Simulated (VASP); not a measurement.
LuSb, 2 atoms in the cell. Symmetry: F-43m, No. 216, cubic system. The conventional cell has a = 6.590 Å, b = 6.590 Å, c = 6.590 Å, α = 90.00°, β = 90.00°, γ = 90.00°. Lu (site symmetry -43m) is surrounded by 4 Sb at 2.85 Å. Sb (site symmetry -43m) is surrounded by 4 Lu at 2.85 Å. The cell was built by a generator and needn't be a form met in nature. The cell isn't the ideal one: hydrostatic strain -3.1%.

```yaml
Program: VASP 6.6.1
Task: single point
Functional: HSE06
Potentials_or_basis: VASP PAW PBE potentials, release 64 (Lu, Sb)
Cutoff: 520 eV
k_mesh: 4 × 4 × 4
Occupations: gaussian, width 0.01 eV
Spin: no spin polarisation
Dipole_correction: no
Exchange_at_q_=_0: truncated
Grid_for_exact_exchange_PRECFOCK: Normal
Screening_parameter: 0.2079 1/A
Further_INCAR_settings: ALGO = Normal; EDIFF = 1e-06; NBANDS = 22
```

Potentials or basis: VASP PAW PBE potentials, release 64 (Lu, Sb).

Launch:

```console
$ cat potpaw_PBE.64/Lu/POTCAR potpaw_PBE.64/Sb/POTCAR > POTCAR
$ cp INCAR.step1 INCAR
$ mpirun -np 1 vasp_std > vasp.out
$ cp INCAR.step2 INCAR
$ mpirun -np 1 vasp_std > vasp.out
```

Hardware: 1 thread of Intel(R) Xeon(R) 6975P-C (Granite Rapids), on a shared host.

Task: How long does it take, and how much memory?

Result: It took 12 min on 1 thread of Intel(R) Xeon(R) 6975P-C (Granite Rapids) (shared host), peak memory 0.33 GiB. Counts: scf iterations 9, k points 8.
